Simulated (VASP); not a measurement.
## SnTe: accuracy against cost in the SCF solver and precision settings

How sensitive are energy and pressure of SnTe to the SCF solver and precision settings? The series runs use PBEsol. The SCF solver tried: ALGO = Normal; ALGO = Fast; ALGO = VeryFast; ALGO = All; ALGO = Damped; AMIX = 0.1, BMIX = 0.01; AMIX = 0.8; IMIX = 1, AMIX = 0.2. The precision settings tried: PREC = Low; PREC = Medium; PREC = Normal; PREC = Single; PREC = Accurate; LREAL = Auto; ADDGRID = .TRUE.; LASPH = .TRUE.. The start is a cell from a database of measured crystal structures.

Calculated with VASP 6.6.1; PBEsol; plane waves and PAW (Sn_d, Te).

The database entry behind the starting cell differs from later determinations by our own check (about 0.3 % short), so it need not match the best structure at ambient conditions.

**1. The starting structure**

The structure is cubic, space group Fm-3m (No. 225). The conventional cell has a = 6.302 Å, b = 6.302 Å, c = 6.302 Å, α = 90.00°, β = 90.00°, γ = 90.00°. Nearest to Sn lie 6 Te at 3.15 Å. Nearest to Te lie 6 Sn at 3.15 Å. Farther neighbours and most contacts between anions are not listed.

Structure file:

```cif
data_structure
_symmetry_space_group_name_H-M 'P 1'
_symmetry_Int_Tables_number 1
_cell_length_a 4.4560
_cell_length_b 4.4560
_cell_length_c 4.4560
_cell_angle_alpha 60.000
_cell_angle_beta 60.000
_cell_angle_gamma 60.000
_cell_volume 62.56
loop_
_atom_site_label
_atom_site_type_symbol
_atom_site_fract_x
_atom_site_fract_y
_atom_site_fract_z
_atom_site_occupancy
Sn1 Sn 0.00000 0.00000 0.00000 1
Te2 Te 0.50000 0.50000 0.50000 1
```

**2. SCF solver: ALGO = Normal**

All solvers should reach one answer; they differ in cycles and robustness. PBEsol restores the gradient expansion of exchange and is tuned for the cells of solids.

INCAR reads:

```
SYSTEM = SnTe
PREC = Accurate
ENCUT = 400
EDIFF = 1E-06
NELM = 100
ISMEAR = -1
SIGMA = 0.05
LREAL = .FALSE.
ALGO = Normal
GGA = PS
NBANDS = 16
LORBIT = 11
LWAVE = .FALSE.
LCHARG = .FALSE.
KPAR = 2
ISIF = 2
```

POSCAR reads:

```
SnTe
1.0
    0.0000000000      3.1508500000      3.1508500000
    3.1508500000      0.0000000000      3.1508500000
    3.1508500000      3.1508500000      0.0000000000
Sn Te
1 1
Direct
    0.0000000000      0.0000000000      0.0000000000
    0.5000000000      0.5000000000      0.5000000000
```

KPOINTS reads:

```
Automatic mesh
0
Gamma
6 6 6
0 0 0
```

The projector-augmented-wave data sets are Sn_d and Te (PBE family, release 64).

On the command line:

```bash
$ mpirun -np 2 vasp_std
```

The program printed:

```text
[banner, memory and clock lines left out]
running    2 mpi-ranks, on    1 nodes
 distrk:  each k-point on    1 cores,    2 groups
 distr:  one band on    1 cores,    1 groups

 POSCAR found type information on POSCAR SnTe
 POSCAR found :  2 types and       2 ions
|                                                                             |
|               ----> ADVICE to this user running VASP <----                  |
|                                                                             |
|     You enforced a specific xc type in the INCAR file but a different       |
|     [... a line on the potential file left out ...]
|     I HOPE YOU KNOW WHAT YOU ARE DOING!                                     |
|                                                                             |

 LDA part: xc-table for (Slater+PW92), standard interpolation
 POSCAR, INCAR and KPOINTS ok, starting setup
 FFT: planning ... GRIDC
 FFT: planning ... GRID_SOFT
 FFT: planning ... GRID
 WAVECAR not read
 entering main loop
       N       E                     dE             d eps       ncg     rms          rms(c)
DAV:   1     0.113463656017E+03    0.11346E+03   -0.83775E+03   512   0.123E+03
DAV:   2     0.278030927422E+00   -0.11319E+03   -0.11124E+03   568   0.305E+02
DAV:   3    -0.816908391721E+01   -0.84471E+01   -0.84327E+01   624   0.808E+01
DAV:   4    -0.838880357452E+01   -0.21972E+00   -0.21968E+00   616   0.146E+01
DAV:   5    -0.839846563688E+01   -0.96621E-02   -0.96620E-02   736   0.272E+00    0.515E+00
DAV:   6    -0.834400115214E+01    0.54464E-01   -0.12030E-01   696   0.280E+00    0.328E+00
DAV:   7    -0.834180843990E+01    0.21927E-02   -0.49387E-02   696   0.143E+00    0.693E-01
DAV:   8    -0.834098723573E+01    0.82120E-03   -0.76039E-03   656   0.775E-01    0.168E-01
DAV:   9    -0.834105616300E+01   -0.68927E-04   -0.51569E-04   672   0.205E-01    0.374E-02
DAV:  10    -0.834104323002E+01    0.12933E-04   -0.52446E-05   688   0.670E-02    0.209E-02
DAV:  11    -0.834104274723E+01    0.48279E-06   -0.19637E-05   672   0.386E-02    0.180E-02
DAV:  12    -0.834104258705E+01    0.16018E-06   -0.11420E-06   520   0.813E-03
   1 F= -.83410426E+01 E0= -.83401028E+01  d E =-.187954E-02
```

It took 6 s on 2 MPI ranks of AMD EPYC 7R43, shared host; peak memory 0.27 GiB.

The logs omit lines about the potential files and the build; timing stands in the text.

From OUTCAR (step 2):

```text
ion  position               nearest neighbor table
   1  0.000  0.000  0.000-   2 3.15   2 3.15   2 3.15   2 3.15   2 3.15   2 3.15
   2  0.500  0.500  0.500-   1 3.15   1 3.15   1 3.15   1 3.15   1 3.15   1 3.15

  LATTYP: Found a face centered cubic cell.
 ALAT       =     6.3017000000

 Subroutine GETGRP returns: Found 48 space group operations
 (whereof 48 operations were pure point group operations)

The static configuration has the point symmetry O_h .

 Found     16 irreducible k-points:

   k-points           NKPTS =     16   k-points in BZ     NKDIM =     16   number of bands    NBANDS=     16

   dimension x,y,z NGX =    30 NGY =   30 NGZ =   30
   dimension x,y,z NGXF=    60 NGYF=   60 NGZF=   60

   ENCUT  =  400.0 eV  29.40 Ry    5.42 a.u.   7.27  7.27  7.27*2*pi/ulx,y,z

   NELECT =      20.0000    total number of electrons

 k-points in reciprocal lattice and weights: Automatic mesh
   0.00000000  0.00000000  0.00000000       0.005
   0.16666667  0.00000000  0.00000000       0.037
   0.33333333  0.00000000  0.00000000       0.037
   0.50000000  0.00000000  0.00000000       0.019
   0.16666667  0.16666667  0.00000000       0.028
   0.33333333  0.16666667  0.00000000       0.111
   0.50000000  0.16666667  0.00000000       0.111
  -0.33333333  0.16666667  0.00000000       0.111
  -0.16666667  0.16666667  0.00000000       0.056
[...]
-0.33333333  0.33333333  0.16666667       0.111
  -0.33333333  0.50000000  0.16666667       0.056

 average (electrostatic) potential at core
       1-100.4275       2 -87.6999

 E-fermi :   6.8199

 k-point     1 :       0.0000    0.0000    0.0000
  band No.  band energies     occupation
    ...
      6      -6.0187      2.00000
      7       2.0864      2.00000
      8       4.6694      2.00000
      9       4.6694      2.00000
     10       4.6694      2.00000
     11      10.1319      0.00000
     12      10.1319      0.00000
     13      10.1319      0.00000
     14      11.5176      0.00000
     15      11.5176      0.00000
    ...

 k-point     2 :       0.1667    0.0000    0.0000
  band No.  band energies     occupation
    ...
      6      -5.7867      2.00000
      7       0.9748      2.00000
      8       4.7118      2.00000
      9       4.7118      2.00000
     10       5.4010      2.00000
     11       9.0843      0.00000
     12       9.0843      0.00000
     13       9.1137      0.00000
     14      11.4854      0.00000
     15      12.0788      0.00000
    ...

 k-point     3 :       0.3333    0.0000    0.0000
  band No.  band energies     occupation
    ...
      6      -5.1819      2.00000
      7      -0.7021      2.00000
      8       4.8670      2.00000
      9       4.8670      2.00000
     10       6.1740      2.00000
     11       7.7348      0.00000
     12       7.7348      0.00000
     13       7.7685      0.00000
     14      12.5927      0.00000
     15      13.6065      0.00000
    ...

  Total       -0.1330621     -0.1330621     -0.1330621     -0.0000000      0.0000000     -0.0000000
  in kB       -3.4076241     -3.4076241     -3.4076241     -0.0000000      0.0000000     -0.0000000
  external PRESSURE =      -3.4076241 kB  Pullay stress =       0.0000000 kB

  energy-cutoff  :      400.00
  volume of cell :       62.56
      direct lattice vectors                 reciprocal lattice vectors
     0.000000000  3.150850000  3.150850000    -0.158687338  0.158687338  0.158687338
     3.150850000  0.000000000  3.150850000     0.158687338 -0.158687338  0.158687338
     3.150850000  3.150850000  0.000000000     0.158687338  0.158687338 -0.158687338

 POSITION                                       TOTAL-FORCE (eV/Angst)
 -----------------------------------------------------------------------------------
      0.00000      0.00000      0.00000        -0.000000      0.000000     -0.000000
      3.15085      3.15085      3.15085         0.000000     -0.000000      0.000000
 -----------------------------------------------------------------------------------
    total drift:                               -0.000000      0.000000      0.000000

  FREE ENERGIE OF THE ION-ELECTRON SYSTEM (eV)
  ---------------------------------------------------
  free  energy   TOTEN  =        -8.3410425870 eV

  energy  without entropy=       -8.3391630487  energy(sigma->0) =       -8.34010282

 total charge
# of ion       s       p       d       tot
------------------------------------------
    1        1.355   0.745   9.986  12.085
    2        1.391   1.950   0.030   3.370
--------------------------------------------------
tot          2.746   2.694  10.016  15.455

[... 3 further parts left out ...]
```

The gap is read on the k-mesh alone, so it is an upper bound where the band edges lie off the mesh. Spin-orbit coupling is off here; with elements this heavy it splits and shifts levels by tenths of an eV or more. The PAW data sets were made with PBE, which is usual practice but a small mismatch for other functionals.

This step gave:

```
SCF cycles                     : 12
electrons                      : 20
bands                          : 16
irreducible k-points           : 16
symmetry operations            : 48
free energy (TOTEN)            : -8.341 eV
energy at zero smearing        : -8.340 eV
Fermi energy                   : 6.820 eV
pressure                       : -0.3408 GPa
metallic                       : no
valence top at k               : 0.5, 0, 0
conduction bottom at k         : 0.5, 0, 0
least direct gap at k          : 0.5, 0, 0
gap on the k-mesh              : 0.1423 eV
least direct gap on the k-mesh : 0.1423 eV
```

The series starts at -4.1701 eV an atom and -0.34 GPa, after 12 cycles in 6 s.

**3. SCF solver: ALGO = Fast**

Changes to INCAR since step 2:

```diff
@@ -8,3 +8,3 @@
 LREAL = .FALSE.
-ALGO = Normal
+ALGO = Fast
 GGA = PS
```

POSCAR is that of step 2.

KPOINTS is that of step 2.

On the command line:

```bash
$ mpirun -np 2 vasp_std
```

The program printed:

```text
[banner, memory and clock lines left out]
running    2 mpi-ranks, on    1 nodes
[...]
[... a notice as in an earlier step ...]

 LDA part: xc-table for (Slater+PW92), standard interpolation
 POSCAR, INCAR and KPOINTS ok, starting setup
[...]
entering main loop
       N       E                     dE             d eps       ncg     rms          rms(c)
[... 5 cycles as in an earlier step ...]
RMM:   6    -0.834438334174E+01    0.54082E-01   -0.67127E-02   618   0.199E+00    0.316E+00
RMM:   7    -0.834222900201E+01    0.21543E-02   -0.33352E-02   584   0.103E+00    0.725E-01
RMM:   8    -0.834096757936E+01    0.12614E-02   -0.48386E-03   632   0.801E-01    0.586E-02
RMM:   9    -0.834102290756E+01   -0.55328E-04   -0.10491E-03   734   0.288E-01    0.443E-02
RMM:  10    -0.834104019022E+01   -0.17283E-04   -0.19670E-04   793   0.135E-01    0.410E-02
RMM:  11    -0.834104274550E+01   -0.25553E-05   -0.29271E-05   769   0.495E-02    0.321E-02
RMM:  12    -0.834104194377E+01    0.80173E-06   -0.86027E-06   634   0.336E-02
   1 F= -.83410419E+01 E0= -.83401027E+01  d E =-.187840E-02
```

Wall time 6.8 s (2 MPI ranks); peak memory 0.25 GiB.

OUTCAR, selected parts (step 3):

```text
  Total       -0.1396111     -0.1396111     -0.1396111     -0.0000000      0.0000000      0.0000000
  in kB       -3.5753408     -3.5753408     -3.5753408     -0.0000000      0.0000000      0.0000000
  external PRESSURE =      -3.5753408 kB  Pullay stress =       0.0000000 kB

 POSITION                                       TOTAL-FORCE (eV/Angst)
 -----------------------------------------------------------------------------------
      0.00000      0.00000      0.00000         0.000000      0.000000      0.000000
      3.15085      3.15085      3.15085        -0.000000     -0.000000     -0.000000
 -----------------------------------------------------------------------------------
    total drift:                               -0.000000      0.000000      0.000000

  FREE ENERGIE OF THE ION-ELECTRON SYSTEM (eV)
  ---------------------------------------------------
  free  energy   TOTEN  =        -8.3410419438 eV

  energy  without entropy=       -8.3391635392  energy(sigma->0) =       -8.34010274

[... 2 parts as in an earlier step ...]

[... 1 further part left out ...]
[key lines of the parts left out:]
E-fermi :   6.8200
```

Against the first of the series the energy stays within 0.01 meV an atom; the pressure moves by -0.02 GPa, after 12 cycles in 6.8 s.

**4. SCF solver: ALGO = VeryFast**

Changes to INCAR since step 3:

```diff
@@ -8,3 +8,3 @@
 LREAL = .FALSE.
-ALGO = Fast
+ALGO = VeryFast
 GGA = PS
```

POSCAR is that of step 3.

KPOINTS is that of step 3.

On the command line:

```bash
$ mpirun -np 2 vasp_std
```

The program printed:

```text
[... set-up lines as in an earlier step ...]
 entering main loop
       N       E                     dE             d eps       ncg     rms          rms(c)
RMM:   1     0.215614081483E+02    0.21561E+02   -0.73879E+03   256   0.108E+03
RMM:   2    -0.230058947019E+02   -0.44567E+02   -0.21958E+03   256   0.253E+02
RMM:   3    -0.717599132633E+01    0.15830E+02   -0.24834E+02   256   0.128E+02
RMM:   4    -0.982183426994E+01   -0.26458E+01   -0.71743E+01   256   0.639E+01
[...]
RMM:  18    -0.834104086418E+01   -0.24112E-05   -0.44460E-05   732   0.601E-02    0.266E-02
RMM:  19    -0.834104199590E+01   -0.11317E-05   -0.15150E-05   719   0.344E-02    0.202E-02
RMM:  20    -0.834104222609E+01   -0.23020E-06   -0.11653E-06   430   0.110E-02
   1 F= -.83410422E+01 E0= -.83401026E+01  d E =-.187928E-02
```

Wall time 9.4 s (2 MPI ranks); peak memory 0.26 GiB.

Parts of OUTCAR (step 4):

```text
  Total       -0.1139178     -0.1139178     -0.1139178     -0.0000000     -0.0000000      0.0000000
  in kB       -2.9173524     -2.9173524     -2.9173524     -0.0000000     -0.0000000      0.0000000
  external PRESSURE =      -2.9173524 kB  Pullay stress =       0.0000000 kB

 POSITION                                       TOTAL-FORCE (eV/Angst)
 -----------------------------------------------------------------------------------
      0.00000      0.00000      0.00000         0.000000      0.000000      0.000000
      3.15085      3.15085      3.15085         0.000000     -0.000000     -0.000000
 -----------------------------------------------------------------------------------
    total drift:                               -0.000000      0.000000      0.000000

  FREE ENERGIE OF THE ION-ELECTRON SYSTEM (eV)
  ---------------------------------------------------
  free  energy   TOTEN  =        -8.3410422261 eV

  energy  without entropy=       -8.3391629510  energy(sigma->0) =       -8.34010259

[... 2 parts as in an earlier step ...]

[... 1 further part left out ...]
[key lines of the parts left out:]
E-fermi :   6.8198
```

Against the first of the series the energy stays within 0.01 meV an atom; the pressure moves by +0.05 GPa, after 20 cycles in 9.4 s.

**5. SCF solver: ALGO = All**

Changes to INCAR since step 4:

```diff
@@ -8,3 +8,3 @@
 LREAL = .FALSE.
-ALGO = VeryFast
+ALGO = All
 GGA = PS
```

POSCAR is that of step 4.

KPOINTS is that of step 4.

On the command line:

```bash
$ mpirun -np 2 vasp_std
```

The program printed:

```text
[... set-up lines as in an earlier step ...]
 entering main loop
       N       E                     dE             d eps       ncg     rms           ort
DAV:   1     0.113463656017E+03    0.11346E+03   -0.82430E+03   256   0.139E+03
DAV:   2     0.278030927422E+00   -0.11319E+03   -0.11124E+03   256   0.305E+02
DAV:   3    -0.816908391721E+01   -0.84471E+01   -0.84327E+01   256   0.808E+01
DAV:   4    -0.838880357452E+01   -0.21972E+00   -0.21968E+00   256   0.146E+01
DAV:   5    -0.839846563688E+01   -0.96621E-02   -0.96620E-02   256   0.272E+00
SDA:   6    -0.825843928024E+01    0.14003E+00   -0.96620E-02   256   0.334E+00   0.000E+00
 gam= 0.000 g(H,U,f)=  0.209E+00 0.125E+00 0.326E-03 ort(H,U,f) = 0.000E+00 0.000E+00 0.000E+00
 gam= 0.000 trial= 0.400  step=  0.3655 mean=  0.4000
CGA:   7    -0.831954691480E+01   -0.61108E-01   -0.61089E-01   256   0.885E-01  -0.580E-03
 gam= 0.265 g(H,U,f)=  0.676E-01 0.208E-01 0.105E-03 ort(H,U,f) =-0.522E-01 0.514E-01 0.190E-03
 gam= 0.265 trial= 0.397  step=  0.4006 mean=  0.3966
[...]
gam= 0.343 trial= 0.439  step=  0.4385 mean=  0.4389
CGA:  11    -0.834100731670E+01   -0.14537E-03   -0.14537E-03   256   0.759E-04   0.133E-04
 gam= 0.113 g(H,U,f)=  0.738E-04 0.206E-05 0.256E-07 ort(H,U,f) = 0.619E-06 0.127E-04 0.983E-08
 gam= 0.113 trial= 0.439  step=  0.6118 mean=  0.4389
CGA:  12    -0.834103143612E+01   -0.24119E-04   -0.23667E-04   256   0.252E-04   0.524E-05
 gam= 0.332 g(H,U,f)=  0.239E-04 0.125E-05 0.320E-07 ort(H,U,f) = 0.314E-05 0.208E-05 0.290E-07
 gam= 0.332 trial= 0.456  step=  0.5003 mean=  0.4561
CGA:  13    -0.834103812993E+01   -0.66938E-05   -0.67357E-05   256   0.869E-05  -0.192E-05
 gam= 0.345 g(H,U,f)=  0.815E-05 0.529E-06 0.907E-08 ort(H,U,f) =-0.203E-05 0.863E-07 0.216E-07
 gam= 0.345 trial= 0.461  step=  0.7118 mean=  0.4606
CGA:  14    -0.834104116941E+01   -0.30395E-05   -0.28580E-05   256   0.260E-05   0.146E-05
 gam= 0.299 g(H,U,f)=  0.252E-05 0.748E-07 0.529E-09 ort(H,U,f) = 0.132E-05 0.129E-06 0.392E-08
 gam= 0.299 trial= 0.486  step=  0.4793 mean=  0.4857
SDA:  15    -0.834104189406E+01   -0.72466E-06   -0.72694E-06   256   0.897E-06   0.815E-06
 gam= 0.000 g(H,U,f)=  0.895E-06 0.148E-08 0.353E-10 ort(H,U,f) = 0.800E-06 0.151E-07 0.444E-09
 gam= 0.000 trial= 0.485  step=  1.3049 mean=  0.4850
 final diagonalization occupied
   1 F= -.83410419E+01 E0= -.83401022E+01  d E =-.187932E-02
```

Elapsed: 7.4 s, on 2 MPI ranks; peak memory 0.27 GiB.

From OUTCAR (step 5):

```text
  Total       -0.1024447     -0.1024447     -0.1024447     -0.0000000      0.0000000     -0.0000000
  in kB       -2.6235344     -2.6235344     -2.6235344     -0.0000000      0.0000000     -0.0000000
  external PRESSURE =      -2.6235344 kB  Pullay stress =       0.0000000 kB

 POSITION                                       TOTAL-FORCE (eV/Angst)
 -----------------------------------------------------------------------------------
      0.00000      0.00000      0.00000         0.000000     -0.000000      0.000000
      3.15085      3.15085      3.15085        -0.000000      0.000000     -0.000000
 -----------------------------------------------------------------------------------
    total drift:                               -0.000000      0.000000      0.000000

  FREE ENERGIE OF THE ION-ELECTRON SYSTEM (eV)
  ---------------------------------------------------
  free  energy   TOTEN  =        -8.3410418941 eV

  energy  without entropy=       -8.3391625700  energy(sigma->0) =       -8.34010223

[... 2 parts as in an earlier step ...]

[... 1 further part left out ...]
[key lines of the parts left out:]
E-fermi :   6.8198
```

Against the first of the series the energy stays within 0.01 meV an atom; the pressure moves by +0.08 GPa, after 15 cycles in 7.4 s.

**6. SCF solver: ALGO = Damped**

Changes to INCAR since step 5:

```diff
@@ -8,3 +8,3 @@
 LREAL = .FALSE.
-ALGO = All
+ALGO = Damped
 GGA = PS
```

POSCAR is that of step 5.

KPOINTS is that of step 5.

On the command line:

```bash
$ mpirun -np 2 vasp_std
```

The program printed:

```text
[... set-up lines as in an earlier step ...]
 entering main loop
       N       E                     dE             d eps       ncg     rms           ort
DAV:   1     0.168576139061E+03    0.16858E+03   -0.75873E+03   256   0.139E+03
DAV:   2     0.422691137855E+02   -0.12631E+03   -0.12335E+03   256   0.353E+02
DAV:   3     0.313688483718E+01   -0.39132E+02   -0.38621E+02   256   0.170E+02
DAV:   4    -0.616041190062E+01   -0.92973E+01   -0.92464E+01   256   0.903E+01
[...]
DMP:  18    -0.834104033389E+01   -0.29732E-05   -0.17095E-05   256   0.317E-05   0.290E-05
DMP:  19    -0.834104152054E+01   -0.11866E-05   -0.87891E-06   256   0.171E-05   0.129E-05
DMP:  20    -0.834104207460E+01   -0.55406E-06   -0.36834E-06   256   0.595E-06   0.852E-06
 final diagonalization occupied
   1 F= -.83410421E+01 E0= -.83401025E+01  d E =-.187918E-02
```

The job ended after 7.2 s (2 MPI ranks; peak memory 0.27 GiB).

Parts of OUTCAR (step 6):

```text
  Total       -0.1262592     -0.1262592     -0.1262592     -0.0000000      0.0000000     -0.0000000
  in kB       -3.2334082     -3.2334082     -3.2334082     -0.0000000      0.0000000     -0.0000000
  external PRESSURE =      -3.2334082 kB  Pullay stress =       0.0000000 kB

 POSITION                                       TOTAL-FORCE (eV/Angst)
 -----------------------------------------------------------------------------------
      0.00000      0.00000      0.00000        -0.000000      0.000000      0.000000
      3.15085      3.15085      3.15085         0.000000     -0.000000     -0.000000
 -----------------------------------------------------------------------------------
    total drift:                               -0.000000      0.000000      0.000000

  FREE ENERGIE OF THE ION-ELECTRON SYSTEM (eV)
  ---------------------------------------------------
  free  energy   TOTEN  =        -8.3410420746 eV

  energy  without entropy=       -8.3391628960  energy(sigma->0) =       -8.34010249

[... 2 parts as in an earlier step ...]

[... 1 further part left out ...]
[key lines of the parts left out:]
E-fermi :   6.8199
```

Against the first of the series the energy stays within 0.01 meV an atom; the pressure moves by +0.02 GPa, after 20 cycles in 7.2 s.

(Continued in part 2 of 3.)

[Lines on the potential files, build, host, timing and source positions are cut from VASP's logs without a mark.]

[Logs are printed without paths, hosts, clocks, repeated set-up lines and the standing remarks that a program may print on its own settings, such as how far it seeks lower states.]

[Hosts, paths, dates, database ids (printed as entryN), source tags and the programs' standing remarks are cut or masked in the printed files.]

[A measured line is paired with the nearest computed mode of its activity, which favours agreement.]

[In band tables of VASP the shares of atoms and orbitals are scaled to a sum of 1 inside the atoms' spheres.]
